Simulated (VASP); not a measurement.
# YbO (F-43m) in VASP: vibrations by perturbation theory with PBEsol

Aim: the vibrations by perturbation theory of YbO with PBEsol.

All numbers are computed with VASP 6.6.1; they aren't measurements. Logs are shortened: lines on timing, memory, paths and dates and some standing lists are left out, and cuts for length are marked.

### 1 The cell of the first run

It takes space group F-43m (No. 216, cubic). The conventional cell has a = 5.138 Å, b = 5.138 Å, c = 5.138 Å, α = 90.00°, β = 90.00°, γ = 90.00°. Yb (site symmetry -43m) has 4 O at 2.22 Å within 2.9 Å. Within 2.9 Å of O (site symmetry -43m) lie 4 Yb at 2.22 Å.

### 2 Vibrations by perturbation theory, PBEsol

INCAR reads:

```
SYSTEM = YbO
PREC = Accurate ; ENCUT = 520
EDIFF = 1E-8 ; ISMEAR = 0
SIGMA = 0.05 ; LREAL = .FALSE.
LASPH = .TRUE. ; NELM = 100
ALGO = Normal ; ISIF = 2
LWAVE = .FALSE. ; LCHARG = .FALSE.
GGA = PS ; NBANDS = 22
IBRION = 8 ; NSW = 1
```

KPOINTS reads:

```
Automatic mesh
0
G
  12 12 12
  0 0 0
```

POSCAR reads:

```
YbO
1.0
    0.0000000000      2.5691288444      2.5691288444
    2.5691288444      0.0000000000      2.5691288444
    2.5691288444      2.5691288444      0.0000000000
Yb O
1 1
Direct
    0.0000000000      0.0000000000      0.0000000000
    0.2500000000      0.2500000000      0.2500000000
```

Potentials or basis: VASP PAW PBE potentials, release 64 (Yb, O).

On the command line:

```bash
$ cat potpaw_PBE.64/Yb/POTCAR potpaw_PBE.64/O/POTCAR > POTCAR
$ mpirun -np 1 vasp_std > vasp.out
```

OUTCAR:

```text
SYSTEM = YbO
   PREC = Accurate
   ENCUT = 520
   EDIFF = 1E-8
   ISMEAR = 0
   LREAL = .FALSE.
   LASPH = .TRUE.
   NELM = 100
   ISIF = 2
   GGA = PS
   IBRION = 8
   NSW = 1

 ion  position               nearest neighbor table
   1  0.000  0.000  0.000-   2 2.22   2 2.22   2 2.22   2 2.22
   2  0.250  0.250  0.250-   1 2.22   1 2.22   1 2.22   1 2.22

  LATTYP: Found a face centered cubic cell.
 ALAT       =     5.1382576888

  Lattice vectors:

 A1 = (   0.0000000000,   2.5691288444,   2.5691288444)
 A2 = (   2.5691288444,   0.0000000000,   2.5691288444)
 A3 = (   2.5691288444,   2.5691288444,   0.0000000000)

Analysis of symmetry for initial positions (statically):
=====================================================================
 Subroutine PRICEL returns:
 Original cell was already a primitive cell.

 Routine SETGRP: Setting up the symmetry group for a
 face centered cubic supercell.

 Subroutine GETGRP returns: Found 24 space group operations
 (whereof 24 operations were pure point group operations)
 out of a pool of 48 trial point group operations.

The static configuration has the point symmetry T_d .

Analysis of symmetry for dynamics (positions and initial velocities):
=====================================================================
 Subroutine PRICEL returns:
 Original cell was already a primitive cell.

 Routine SETGRP: Setting up the symmetry group for a
 face centered cubic supercell.

 Subroutine GETGRP returns: Found 24 space group operations
 (whereof 24 operations were pure point group operations)
 out of a pool of 48 trial point group operations.

The dynamic configuration has the point symmetry T_d .

 Subroutine INISYM returns: Found 24 space group operations
 (whereof 24 operations are pure point group operations),
 and found     1 'primitive' translations

----------------------------------------------------------------------------------------

                                     Primitive cell

  volume of cell :      33.9147

  direct lattice vectors                    reciprocal lattice vectors
     0.000000000  2.569128844  2.569128844    -0.194618499  0.194618499  0.194618499
     2.569128844  0.000000000  2.569128844     0.194618499 -0.194618499  0.194618499
     2.569128844  2.569128844  0.000000000     0.194618499  0.194618499 -0.194618499

  length of vectors
     3.633296855  3.633296855  3.633296855     0.337089129  0.337089129  0.337089129

  position of ions in fractional coordinates (direct lattice)
     0.000000000  0.000000000  0.000000000
     0.250000000  0.250000000  0.250000000

  ion indices of the primitive-cell ions
   primitive index   ion index
                 1           1
                 2           2

----------------------------------------------------------------------------------------

 KPOINTS: Automatic mesh

Automatic generation of k-mesh.
 Grid dimensions read from file:
 generate k-points for:   12   12   12

 Generating k-lattice:

  Cartesian coordinates                     Fractional coordinates (reciprocal lattice)
    -0.016218208  0.016218208  0.016218208     0.083333333  0.000000000  0.000000000
     0.016218208 -0.016218208  0.016218208     0.000000000  0.083333333  0.000000000
     0.016218208  0.016218208 -0.016218208     0.000000000  0.000000000  0.083333333

  Length of vectors
     0.028090761  0.028090761  0.028090761

  Shift w.r.t. Gamma in fractional coordinates (k-lattice)
     0.000000000  0.000000000  0.000000000

 Subroutine IBZKPT returns following result:
[... 71 lines left out ...]
  Fermi-wavevector in a.u.,A,eV,Ry     =   1.571518  2.969738 33.601885  2.469669
  Thomas-Fermi vector in A             =   2.673090
   LORBIT       =      0    0 simple, 1 ext, 2 COOP (PROOUT), +10 PAW based schemes
   GGA     = PS    functional components
   LHFCALC =     F    Hartree Fock is set to
   AEXX    =    0.0000 exact exchange contribution
   IVDW    =     0    specifies the selected vdW correction
   LEPSILON=     F    determine dielectric tensor
   LRPA    =     F    only Hartree local field effects (RPA)
 non-spin polarized calculation
 Gauss-broadening in eV      SIGMA  =   0.05
  energy-cutoff  :      520.00
  volume of cell :       33.91
 maximum number of plane-waves:       941
   NGX = 13   NGY = 13   NGZ = 13

--------------------------------------- Ionic step        1  -------------------------------------------

 number of electron      29.9999994 magnetization

 Free energy of the ion-electron system (eV)
  ---------------------------------------------------
  ext. energy  EPLUGINS =         0.00000000
  ---------------------------------------------------
  free energy    TOTEN  =       -14.93712963 eV

  energy without entropy =      -14.93712834  energy(sigma->0) =      -14.93712898

 E-fermi :   3.2183     XC(G=0): -10.9228

 val. band max:        3.0863855592   @ k =  -0.2500   0.5000   0.2500
 cond. band min:       3.3115646178   @ k =   0.0000   0.0000   0.0000
 fundamental gap:      0.2251790586
 Fermi energy:         3.2183104454

 k-point     1 :       0.0000    0.0000    0.0000
  band No.  band energies     occupation
      1     -48.1786      2.00000
      2     -20.3799      2.00000
      3     -20.3798      2.00000
      4     -20.3798      2.00000
      5     -16.1523      2.00000
      6      -2.1624      2.00000
[... 589 lines left out ...]
     21      11.2940      0.00000
     22      13.1525      0.00000

 [... further k-points ...]

------------------------ aborting loop because EDIFF is reached ----------------------------------------

  FORCE on cell =-STRESS in cart. coord.  units (eV):
  Direction    XX          YY          ZZ          XY          YZ          ZX
  --------------------------------------------------------------------------------------
  -------------------------------------------------------------------------------------
  Total        0.0028008      0.0028008      0.0028008      0.0000000      0.0000000     -0.0000000
  in kB        0.1323157      0.1323157      0.1323157      0.0000000      0.0000000     -0.0000000
  external PRESSURE =       0.1323157 kB  Pullay stress =       0.0000000 kB

 VOLUME and BASIS-vectors are now :
 -----------------------------------------------------------------------------
  energy-cutoff  :      520.00
  volume of cell :       33.91
      direct lattice vectors                 reciprocal lattice vectors
     0.000000000  2.569128844  2.569128844    -0.194618499  0.194618499  0.194618499
     2.569128844  0.000000000  2.569128844     0.194618499 -0.194618499  0.194618499
     2.569128844  2.569128844  0.000000000     0.194618499  0.194618499 -0.194618499

 POSITION                                       TOTAL-FORCE (eV/Angst)
 -----------------------------------------------------------------------------------
      0.00000      0.00000      0.00000        -0.000000     -0.000000     -0.000000
      1.28456      1.28456      1.28456         0.000000      0.000000      0.000000
 -----------------------------------------------------------------------------------
    total drift:                               -0.000000     -0.000000     -0.000000

  FREE ENERGIE OF THE ION-ELECTRON SYSTEM (eV)
  ---------------------------------------------------
  free  energy   TOTEN  =       -14.9371296276 eV

  energy  without entropy=      -14.9371283387  energy(sigma->0) =      -14.93712898

[... ionic steps 2 to 3 ...]

--------------------------------------- Ionic step        4  -------------------------------------------

------------------------ aborting loop because EDIFF is reached ----------------------------------------

[... ionic steps 5 to 6 ...]

--------------------------------------- Ionic step        7  -------------------------------------------

 Free energy of the ion-electron system (eV)
  ---------------------------------------------------
  ---------------------------------------------------
  free energy    TOTEN  =        -0.36430687 eV

  energy without entropy =       -0.36430687

------------------------ aborting loop because EDIFF is reached ----------------------------------------

 INTERNAL STRAIN TENSOR  FOR ION    2  DIRECTION 1   (eV/Angst):
 -----------------------------------------------------------------------------
     0.03476  0.00000  0.00000
     0.00000  0.02309 -6.83777
     0.00000 -6.83777  0.02309

 INTERNAL STRAIN TENSOR FOR ION    2 for displacements in x,y,z  (eV/Angst):
          X           Y           Z          XY          YZ          ZX
  --------------------------------------------------------------------------------
  x     0.00000     0.00000     0.00000     0.00000    -6.83777     0.00000
  y    -0.00000    -0.00000    -0.00000     0.00000     0.00000    -6.83777
  z     0.00000     0.00000     0.00000    -6.83777     0.00000     0.00000

 SECOND DERIVATIVES (NOT SYMMETRIZED)
 ------------------------------------
               1X          1Y          1Z          2X          2Y          2Z
  1X    -8.103642    0.000000    0.000000    8.103642    0.000000    0.000000
  1Y     0.000000   -8.103642    0.000000    0.000000    8.103642    0.000000
  1Z     0.000000    0.000000   -8.103642    0.000000    0.000000    8.103642
  2X     7.683082    0.000000    0.000000   -7.683082    0.000000    0.000000
  2Y     0.000000    7.683082    0.000000    0.000000   -7.683082    0.000000
  2Z     0.000000    0.000000    7.683082    0.000000    0.000000   -7.683082

 Eigenvectors and eigenvalues of the dynamical matrix
 ----------------------------------------------------

   1 f  =   11.349540 THz    71.311265 2PiTHz  378.579915 cm-1    46.937906 meV
             X         Y         Z           dx          dy          dz
      0.000000  0.000000  0.000000     0.298172    0.000000   -0.000000
      1.284564  1.284564  1.284564    -0.954512    0.000000   -0.000000
[... 21 lines left out ...]
   6 f/i=    0.086057 THz     0.540714 2PiTHz    2.870563 cm-1     0.355904 meV
             X         Y         Z           dx          dy          dz
      0.000000  0.000000  0.000000     0.240987    0.921222    0.066101
      1.284564  1.284564  1.284564     0.075280    0.287773    0.020649

--------------------------------------------------------------------------------------------------------

 ELASTIC MODULI CONTR FROM IONIC RELAXATION (kBar)
 Direction    XX          YY          ZZ          XY          YZ          ZX
 --------------------------------------------------------------------------------
 XX          -0.0000     -0.0000     -0.0000      0.0000      0.0000     -0.0000
 YY          -0.0000     -0.0000     -0.0000      0.0000      0.0000     -0.0000
 ZZ          -0.0000     -0.0000     -0.0000      0.0000      0.0000     -0.0000
 XY           0.0000      0.0000      0.0000   -295.4386      0.0000      0.0000
 YZ           0.0000      0.0000      0.0000      0.0000   -295.4386      0.0000
 ZX          -0.0000     -0.0000     -0.0000      0.0000      0.0000   -295.4386
 --------------------------------------------------------------------------------
```

It took 17 min on 1 thread of Intel Xeon Platinum 8559C (Emerald Rapids), shared host; peak memory 0.58 GiB.

Results:

```
Highest phonon frequency at Γ, LO-TO splitting left out : 379 cm⁻¹
```

Phonon frequencies in cm⁻¹ (negative: imaginary):
```csv
q point,frequencies
"(0.000, 0.000, 0.000)",-3 -3 -3 379 379 379
```

Caveat: the PAW data sets were made with another functional, which shifts forces and pressure a little; spin-orbit coupling is left out, which moves the levels of the heavy elements. Spin polarisation is off, so any magnetic state and its effect on volume and gap are missing.
